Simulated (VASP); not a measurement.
# B2W (I4/mmm) in VASP: single point with r2SCAN

Aim: the single point of B2W with r2SCAN.

Everything below comes from runs of VASP 6.6.1. Logs are shortened: lines on timing, memory, paths and dates and some standing lists are left out, and cuts for length are marked.

### 1 The cell of the first run

The structure is tetragonal, space group I4/mmm (No. 139). The conventional cell has a = 2.718 Å, b = 2.718 Å, c = 6.622 Å, α = 90.00°, β = 90.00°, γ = 90.00°. Within 2.9 Å of B (site symmetry 4mm) lie 9 B at 2.19 to 2.72 Å and 5 W at 2.21 to 2.22 Å. W (site symmetry 4/mmm) has 10 B at 2.21 to 2.22 Å and 4 W at 2.72 Å within 2.9 Å.

### 2 Single point, r2SCAN

POSCAR

```
B2W
1.0
    0.0000000000      2.7181309400      0.0000000000
    2.7181309400      0.0000000000      0.0000000000
    1.3590659700      1.3590659700     -3.3111421500
B W
2 1
Direct
    0.3347000000      0.3347000000      0.3306000000
    0.6653000000      0.6653000000      0.6694000000
    0.0000000000      0.0000000000      0.0000000000
```

INCAR.step1

```
SYSTEM = B2W
ALGO = Normal
EDIFF = 1E-4
ENCUT = 520
GGA = PE
ISMEAR = -1
ISYM = 0
LASPH = .True.
LCHARG = .False.
LREAL = .False.
LWAVE = .True.
NBANDS = 17
NELM = 100
PREC = Accurate
SIGMA = 0.1
```

INCAR.step2

```
SYSTEM = B2W
ALGO = Normal
EDIFF = 1E-6
ENCUT = 520
ISIF = 2
ISMEAR = -1
ISTART = 1
ISYM = 0
LASPH = .True.
LCHARG = .False.
LMIXTAU = .True.
LREAL = .False.
LWAVE = .False.
METAGGA = R2SCAN
NBANDS = 17
NELM = 100
PREC = Accurate
SIGMA = 0.1
```

KPOINTS

```
k-points
0
Gamma
  13 13 10
  0 0 0
```

Potentials or basis: VASP PAW PBE potentials, release 64 (B, W_sv).

Run with:

```sh
$ cat potpaw_PBE.64/B/POTCAR potpaw_PBE.64/W_sv/POTCAR > POTCAR
$ cp INCAR.step1 INCAR
$ mpirun -np 1 vasp_std > vasp.out
$ cp INCAR.step2 INCAR
$ mpirun -np 1 vasp_std > vasp.out
```

OUTCAR:

```text
SYSTEM = B2W
   EDIFF = 1E-6
   ENCUT = 520
   ISIF = 2
   ISMEAR = -1
   ISTART = 1
   ISYM = 0
   LASPH = .True.
   LREAL = .False.
   METAGGA = R2SCAN
   NELM = 100
   PREC = Accurate

 ion  position               nearest neighbor table
   1  0.335  0.335  0.331-   3 2.21   3 2.21   3 2.21   3 2.21   3 2.22
   2  0.665  0.665  0.669-   3 2.21   3 2.21   3 2.21   3 2.21   3 2.22
   3  0.000  0.000  0.000-   2 2.21   1 2.21   2 2.21   1 2.21   1 2.21   2 2.21   2 2.21   1 2.21
                             1 2.22   2 2.22

IMPORTANT INFORMATION: All symmetrisations will be switched off!
NOSYMM: (Re-)initialisation of all symmetry stuff for point group C_1.

----------------------------------------------------------------------------------------

                                     Primitive cell

  volume of cell :      24.4635

  direct lattice vectors                    reciprocal lattice vectors
     0.000000000  2.718130940  0.000000000     0.000000000  0.367899863  0.151005351
     2.718130940  0.000000000  0.000000000     0.367899863  0.000000000  0.151005351
     1.359065970  1.359065970 -3.311142150     0.000000000  0.000000000 -0.302010592

  length of vectors
     2.718130940  2.718130940  3.828548414     0.397684454  0.397684454  0.302010592

  position of ions in fractional coordinates (direct lattice)
     0.334700000  0.334700000  0.330600000
     0.665300000  0.665300000  0.669400000
     0.000000000  0.000000000  0.000000000

  ion indices of the primitive-cell ions
   primitive index   ion index
                 1           1
                 2           2
                 3           3

----------------------------------------------------------------------------------------

 KPOINTS: k-points

Automatic generation of k-mesh.
 Grid dimensions read from file:
 generate k-points for:   13   13   10

 Generating k-lattice:

  Cartesian coordinates                     Fractional coordinates (reciprocal lattice)
     0.000000000  0.028299989  0.011615796     0.076923077  0.000000000 -0.000000000
     0.028299989  0.000000000  0.011615796     0.000000000  0.076923077 -0.000000000
     0.000000000  0.000000000 -0.030201059     0.000000000  0.000000000  0.100000000

  Length of vectors
     0.030591112  0.030591112  0.030201059

  Shift w.r.t. Gamma in fractional coordinates (k-lattice)
     0.000000000  0.000000000  0.000000000

 -----------------------------------------------------------------------------
|                                                                             |
|           W    W    AA    RRRRR   N    N  II  N    N   GGGG   !!!           |
|           W    W   A  A   R    R  NN   N  II  NN   N  G    G  !!!           |
|           W    W  A    A  R    R  N N  N  II  N N  N  G       !!!           |
|           W WW W  AAAAAA  RRRRR   N  N N  II  N  N N  G  GGG   !            |
|           WW  WW  A    A  R   R   N   NN  II  N   NN  G    G                |
|           W    W  A    A  R    R  N    N  II  N    N   GGGG   !!!           |
|                                                                             |
|     Your reciprocal lattice and k-lattice belong to different lattice       |
|     classes:                                                                |
|                                                                             |
|        The reciprocal lattice is body-centered tetragonal,                  |
|        whereas your k-lattice is base-centered monoclinic.                  |
|                                                                             |
|     Results are often still useful ...                                      |
|                                                                             |
 -----------------------------------------------------------------------------

 WARNING: IBZKPT: internal override: KBLOWUP is changed to .FALSE.
      ... skipping the blow-up phase ...

 Subroutine IBZKPT returns following result:
 ===========================================

 Found    846 irreducible k-points:

 Following reciprocal coordinates:
            Coordinates               Weight
  0.000000  0.000000  0.000000      1.000000
  0.076923  0.000000  0.000000      2.000000
  0.153846  0.000000 -0.000000      2.000000
  0.230769  0.000000 -0.000000      2.000000
  0.307692  0.000000 -0.000000      2.000000
  0.384615  0.000000 -0.000000      2.000000
[... 16 lines left out ...]
  0.153846  0.153846 -0.000000      2.000000
  0.230769  0.153846 -0.000000      2.000000
 [... further k-points ...]
   k-points           NKPTS =    846   k-points in BZ     NKDIM =    846   number of bands    NBANDS=     17
   number of dos      NEDOS =    301   number of ions     NIONS =      3
   total plane-waves  NPLWV =  11200
   dimension x,y,z NGX =    20 NGY =   20 NGZ =   28
   dimension x,y,z NGXF=    40 NGYF=   40 NGZF=   56
   ions per type =               2   1
   NGX,Y,Z   is equivalent  to a cutoff of  12.23, 12.23, 12.16 a.u.
   NGXF,Y,Z  is equivalent  to a cutoff of  24.46, 24.46, 24.32 a.u.
 SYSTEM =  B2W
   PREC   = accura    normal or accurate (medium, high low for compatibility)
   ISTART =      1    job   : 0-new  1-cont  2-samecut
   ICHARG =      0    charge: 1-file 2-atom 10-const
   ISPIN  =      1    spin polarized calculation?
   LNONCOLLINEAR =      F non collinear calculations
   LSORBIT =      F    spin-orbit coupling
   LASPH  =      T    aspherical Exc in radial PAW
   ENCUT  =  520.0 eV  38.22 Ry    6.18 a.u.   5.05  5.05  7.12*2*pi/ulx,y,z
   NELM   =    100;   NELMIN=  2; NELMDL=  0     # of ELM steps
   EDIFF  = 0.1E-05   stopping-criterion for ELM
   LREAL  =      F    real-space projection
   EDIFFG = 0.1E-04   stopping-criterion for IOM
   NSW    =      0    number of steps for IOM
   IBRION =     -1    ionic relax: 0-MD 1-quasi-New 2-CG
   NFREE  =      0    steps in history (QN), initial steepest desc. (CG)
   ISIF   =      2    stress and relaxation
   ISYM   =      0    0-nonsym 1-usesym 2-fastsym
   POTIM  = 0.5000    time-step for ionic-motion
   TEBEG  =    0.0;   TEEND  =   0.0 temperature during run
   PSTRESS=    0.0 pullay stress
   NELECT =      20.0000    total number of electrons
   NUPDOWN=      -1.0000    fix difference up-down
   EMIN   =  10.00;   EMAX   =-10.00  energy-range for DOS
   EFERMI =   0.00;   METHOD = LEGACY
   ISMEAR =    -1;   SIGMA  =   0.10  broadening in eV -4-tet -1-fermi 0-gaus
   EFERMI_NEDOS =   21; number of points for ismear=-14 and -15
   IALGO  =     38    algorithm
   IMIX   =      4    mixing-type and parameters
     AMIX     =   0.40;   BMIX     =  1.00
     AMIX_MAG =   1.60;   BMIX_MAG =  1.00
  volume/ion in A,a.u.               =       8.15        55.03
  Fermi-wavevector in a.u.,A,eV,Ry     =   1.530777  2.892749 31.882242  2.343279
  Thomas-Fermi vector in A             =   2.638213
   LORBIT       =      0    0 simple, 1 ext, 2 COOP (PROOUT), +10 PAW based schemes
   METAGGA = R2SCAN    functional components
   LHFCALC =     F    Hartree Fock is set to
   AEXX    =    0.0000 exact exchange contribution
   IVDW    =     0    specifies the selected vdW correction
   LEPSILON=     F    determine dielectric tensor
   LRPA    =     F    only Hartree local field effects (RPA)
 non-spin polarized calculation
  energy-cutoff  :      520.00
  volume of cell :       24.46
 maximum number of plane-waves:       672
   NGX = 11   NGY = 11   NGZ = 15

 number of electron      19.9999997 magnetization

 Free energy of the ion-electron system (eV)
  ---------------------------------------------------
  ext. energy  EPLUGINS =         0.00000000
  ---------------------------------------------------
  free energy    TOTEN  =       -63.02642775 eV

  energy without entropy =      -62.98448797  energy(sigma->0) =      -63.00545786

 E-fermi :  11.1896     XC(G=0): -15.2758

 val. band max:       11.1870449904   @ k =  -0.2308   0.4615   0.4000
 cond. band min:      11.1903462698   @ k =  -0.1538   0.0000   0.4000
 fundamental gap:      0.0033012795
 Fermi energy:        11.1896319754

 k-point     1 :       0.0000    0.0000    0.0000
  band No.  band energies     occupation
      1     -63.3136      2.00000
      2     -27.2359      2.00000
      3     -26.6414      2.00000
      4     -26.6411      2.00000
      5      -3.7425      2.00000
      6       3.2393      2.00000
[... 9 lines left out ...]
     16      21.4614      0.00000
     17      22.2374      0.00000

 k-point     2 :       0.0769    0.0000    0.0000
  band No.  band energies     occupation
      1     -63.3088      2.00000
      2     -27.2315      2.00000
      3     -26.7158      2.00000
      4     -26.6345      2.00000
      5      -3.5632      2.00000
      6       3.3627      2.00000
[... 9 lines left out ...]
     16      21.7798      0.00000
     17      22.0988      0.00000

 k-point     3 :       0.1538    0.0000   -0.0000
  band No.  band energies     occupation
      1     -63.2955      2.00000
      2     -27.2193      2.00000
      3     -26.9183      2.00000
      4     -26.6157      2.00000
      5      -3.0475      2.00000
      6       3.6914      2.00000
[... 9 lines left out ...]
     16      21.9686      0.00000
     17      22.5230      0.00000

 k-point     4 :       0.2308    0.0000   -0.0000
  band No.  band energies     occupation
      1     -63.2769      2.00000
      2     -27.2134      2.00000
      3     -27.1831      2.00000
      4     -26.5890      2.00000
      5      -2.2545      2.00000
      6       4.0550      2.00000
[... 9 lines left out ...]
     16      22.2678      0.00000
     17      23.5212      0.00000
[... 343 lines left out ...]
      1     -63.2907      2.00000
      2     -27.2215      2.00000
      3     -26.9115      2.00000
      4     -26.6890      2.00000
      5      -2.7770      2.00000
      6       3.6579      2.00000
[... 9 lines left out ...]
     16      21.9842      0.00000
     17      23.3085      0.00000

 k-point    23 :       0.1538    0.1538   -0.0000
  band No.  band energies     occupation
      1     -63.2775      2.00000
      2     -27.2128      2.00000
      3     -26.9090      2.00000
      4     -26.8694      2.00000
      5      -2.1985      2.00000
      6       3.7477      2.00000
[... 9 lines left out ...]
     16      21.9936      0.00000
     17      24.1406      0.00000

 k-point    24 :       0.2308    0.1538   -0.0000
  band No.  band energies     occupation
      1     -63.2589      2.00000
      2     -27.2031      2.00000
      3     -27.1545      2.00000
      4     -26.8565      2.00000
      5      -1.3853      2.00000
      6       3.8120      2.00000
[... 9 lines left out ...]
     16      22.4479      0.00000
     17      24.6956      0.00000

 [... further k-points ...]
[... 5 lines left out ...]
  --------------------------------------------------------------------------------------
  -------------------------------------------------------------------------------------
  Total       11.6217219     11.6217220      9.6233077      0.0125710     -0.0275470     -0.0275467
  in kB      761.1363953    761.1363975    630.2551205      0.8233098     -1.8041251     -1.8041019
  external PRESSURE =     717.5093044 kB  Pullay stress =       0.0000000 kB

 VOLUME and BASIS-vectors are now :
 -----------------------------------------------------------------------------
  energy-cutoff  :      520.00
  volume of cell :       24.46
      direct lattice vectors                 reciprocal lattice vectors
     0.000000000  2.718130940  0.000000000     0.000000000  0.367899863  0.151005351
     2.718130940  0.000000000  0.000000000     0.367899863  0.000000000  0.151005351
     1.359065970  1.359065970 -3.311142150     0.000000000  0.000000000 -0.302010592

 POSITION                                       TOTAL-FORCE (eV/Angst)
 -----------------------------------------------------------------------------------
      1.35907      1.35907     -1.09466         0.001236      0.001236     -0.950800
      2.71813      2.71813     -2.21648        -0.001236     -0.001236      0.950800
      0.00000      0.00000      0.00000        -0.000000     -0.000000      0.000000
 -----------------------------------------------------------------------------------
    total drift:                                0.000000     -0.000000      0.000000

  FREE ENERGIE OF THE ION-ELECTRON SYSTEM (eV)
  ---------------------------------------------------
  free  energy   TOTEN  =       -63.0264277469 eV

  energy  without entropy=      -62.9844879721  energy(sigma->0) =      -63.00545786
```

Wall time 9.1 min (1 thread of AMD EPYC 9R45 (Zen 5), shared host); peak memory 0.39 GiB.

Results:

```yaml
Free_energy: -63.0264 eV
Pressure: 71.8 GPa
Largest_force: 0.951 eV/Å
Band_gap_on_the_k_mesh: zero (band 10 reaches 12.37 eV, above the bottom of band 11 at 10.32 eV)
```

Forces on the atoms (eV/Å):
```
B    0.001  0.001 -0.951
B   -0.001 -0.001  0.951
W    0.000  0.000  0.000
```

Levels at points of the mesh, in eV from the Fermi level:
```csv
k point,band 7,band 8,band 9,band 10,band 11,band 12,band 13,band 14
"(0.00, 0.00, 0.00)",-3.68,-2.23,-2.23,-0.36,4.29,6.47,6.47,8.06
"(0.00, 0.00, 0.50)",-4.16,-0.43,1.07,1.07,1.62,1.62,4.46,6.43
```

Caveat: the PAW data sets were made with another functional, which shifts forces and pressure a little; spin-orbit coupling is left out, which moves the levels of the heavy elements.
